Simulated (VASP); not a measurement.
These are PBE GGA, VASP's PBE PAW potentials (set 64) (plane waves; VASP) values and carry that method's errors.

Input for VASP

**INCAR**
```
LREAL=.False.   # projection in real space or not
NELM=100   # most electronic steps
ISMEAR=1   # Methfessel-Paxton
LCHARG=.False.
PREC=Accurate
ALGO=Normal   # blocked Davidson
LWAVE=.False.
GGA=PE
ENCUT=400   # plane-wave cut-off (eV)
SIGMA=0.272   # width (eV)
EDIFF=1E-6   # SCF stop (eV)
ISIF=2   # forces and stress, cell fixed
LMAXMIX=4
LASPH=.True.   # aspherical one-centre terms
SYSTEM=AlV2C
```

KPOINTS:
```
K-points
0
gamma
 11 11 2
0 0 0
```

File POSCAR:
```
AlV2C
1.0
  2.8876000000   0.0000000000   0.0000000000
 -1.4438000000   2.5007350000   0.0000000000
  0.0000000000   0.0000000000  13.1048200000
Al V C
2 4 2
Cart
 -0.0128888026   1.6330374719   3.2044692153
  1.3428653858   0.7321226808   9.7990374213
  0.1337594072   1.7853597415   7.6615888600
  1.4606448146   0.9335068704   5.4211233087
  1.3684697350   0.7580953145   1.0848301044
 -0.0486690542   1.7095049467  12.0337106421
  0.0125928236   0.0557263787  -0.0083215607
  0.0746242468  -0.1051459038   6.6704451137
```

POTCAR, in this order: Al V_sv C (PBE.64 set). Program: vasp_std.

What VASP printed:

**OUTCAR**
```
 ion  position               nearest neighbor table
   1  0.322  0.653  0.245-   5 2.67   5 2.68   4 2.72   5 2.74   4 2.75   4 2.86
   2  0.611  0.293  0.748-   3 2.59   3 2.67   6 2.71   6 2.81   6 2.86   3 2.91
   3  0.403  0.714  0.585-   8 1.81   8 1.90   8 2.14   2 2.59   2 2.67   4 2.74   4 2.78   4 2.86
                             2 2.91
   4  0.692  0.373  0.414-   8 1.92   8 2.14   8 2.21   1 2.72   3 2.74   1 2.75   3 2.78   1 2.86
                             3 2.86
   5  0.625  0.303  0.083-   7 1.88   7 2.01   7 2.11   6 2.66   1 2.67   1 2.68   1 2.74   6 2.75
                             6 2.78
   6  0.325  0.684  0.918-   7 1.94   7 1.97   7 2.03   5 2.66   2 2.71   5 2.75   5 2.78   2 2.81
                             2 2.86
   7  0.016  0.022  0.999-   5 1.88   6 1.94   6 1.97   5 2.01   6 2.03   5 2.11
   8  0.005  0.958  0.509-   3 1.81   3 1.90   4 1.92   3 2.14   4 2.14   4 2.21
  LATTYP: Found a hexagonal cell.
 ALAT       =     2.8876000000
 C/A-ratio  =     4.5383086300
 Subroutine PRICEL returns:
 Original cell was already a primitive cell.
 Subroutine GETGRP returns: Found  1 space group operations
The static configuration has the point symmetry C_1 .
The dynamic configuration has the point symmetry C_1 .
 Subroutine INISYM returns: Found  1 space group operations
 Subroutine IBZKPT returns following result:
 Found    122 irreducible k-points:

...
```

OSZICAR:
```
       N       E                     dE             d eps       ncg     rms          rms(c)
DAV:   1     0.811723310545E+03    0.81172E+03   -0.33639E+04  9964   0.151E+03
DAV:   2    -0.120085780998E+02   -0.82373E+03   -0.80822E+03  9812   0.536E+02
DAV:   3    -0.794321423855E+02   -0.67424E+02   -0.65750E+02 12885   0.145E+02
DAV:   4    -0.816754012351E+02   -0.22433E+01   -0.22226E+01 11484   0.244E+01
DAV:   5    -0.817264121930E+02   -0.51011E-01   -0.50946E-01 11570   0.385E+00    0.599E+01
DAV:   6    -0.684925768246E+02    0.13234E+02   -0.19685E+02 12721   0.828E+01    0.172E+01
DAV:   7    -0.783195130444E+02   -0.98269E+01   -0.16961E+02 13196   0.748E+01    0.253E+01
DAV:   8    -0.683073811231E+02    0.10012E+02   -0.69835E+01 13293   0.389E+01    0.203E+01
DAV:   9    -0.663370596420E+02    0.19703E+01   -0.28723E+01 13193   0.250E+01    0.146E+01
DAV:  10    -0.655366069072E+02    0.80045E+00   -0.73858E+00 12541   0.168E+01    0.738E+00
DAV:  11    -0.653159429466E+02    0.22066E+00   -0.49974E+00 12672   0.112E+01    0.477E+00
DAV:  12    -0.651261520382E+02    0.18979E+00   -0.13735E+00 12953   0.657E+00    0.981E-01
DAV:  13    -0.651246281893E+02    0.15238E-02   -0.79187E-02 11901   0.184E+00    0.523E-01
DAV:  14    -0.651251314056E+02   -0.50322E-03   -0.19729E-02 13147   0.120E+00    0.445E-01
DAV:  15    -0.651238784756E+02    0.12529E-02   -0.11924E-02 13097   0.873E-01    0.123E-01
DAV:  16    -0.651237230225E+02    0.15545E-03   -0.13461E-03 12975   0.253E-01    0.383E-02
DAV:  17    -0.651237203201E+02    0.27023E-05   -0.78413E-05 14484   0.667E-02    0.152E-02
DAV:  18    -0.651237191521E+02    0.11681E-05   -0.11327E-05 12497   0.270E-02    0.875E-03
DAV:  19    -0.651237183551E+02    0.79696E-06   -0.43625E-06  9814   0.170E-02
   1 F= -.65123718E+02 E0= -.65123200E+02  d E =-.155582E-02
```

**OUTCAR**
```
------------------------ aborting loop because EDIFF is reached ----------------------------------------
  FORCE on cell =-STRESS in cart. coord.  units (eV):
  Direction    XX          YY          ZZ          XY          YZ          ZX
  --------------------------------------------------------------------------------------
  Total        4.8535455      3.0377273      4.5174636      0.2788408      0.8583519     -0.8532650
  in kB       82.1739040     51.4308385     76.4838037      4.7209692     14.5324950    -14.4463702
  external PRESSURE =      70.0295154 kB  Pullay stress =       0.0000000 kB
  volume of cell :       94.63
      direct lattice vectors                 reciprocal lattice vectors
     2.887600000  0.000000000  0.000000000     0.346308353  0.199941217  0.000000000
    -1.443800000  2.500735000  0.000000000     0.000000000  0.399882435  0.000000000
     0.000000000  0.000000000 13.104820000     0.000000000  0.000000000  0.076307801
 POSITION                                       TOTAL-FORCE (eV/Angst)
 -----------------------------------------------------------------------------------
     -0.01289      1.63304      3.20447        -0.017517      0.087088      0.573383
      1.34287      0.73212      9.79904         0.242085      0.463977      0.612373
      0.13376      1.78536      7.66159        -1.346128     -2.628902      1.848399
      1.46064      0.93351      5.42112         0.310161     -1.852439      0.014598
      1.36847      0.75810      1.08483         1.256882      1.536100      1.043677
     -0.04867      1.70950     12.03371         0.679678     -0.113891     -1.526817
      0.01259      0.05573     13.09650        -1.803687     -1.487143     -0.011223
     -1.36918      2.39559      6.67045         0.678525      3.995210     -2.554390
 -----------------------------------------------------------------------------------
    total drift:                               -0.000515      0.000487      0.000754
  FREE ENERGIE OF THE ION-ELECTRON SYSTEM (eV)
  ---------------------------------------------------
  free  energy   TOTEN  =       -65.1237183551 eV

  energy  without entropy=      -65.1221625401  energy(sigma->0) =      -65.12319975
```
(Selected blocks of OUTCAR.)

At this cut-off the stress carries a Pulay error, which pulls relaxed volumes low.

The structure comes from a computed database's AlV2C entry; how it stands against other phases isn't given here. The cell was not relaxed at this level, atoms are displaced from their ideal sites. The run is not spin-polarised, so no magnetic state was tried.
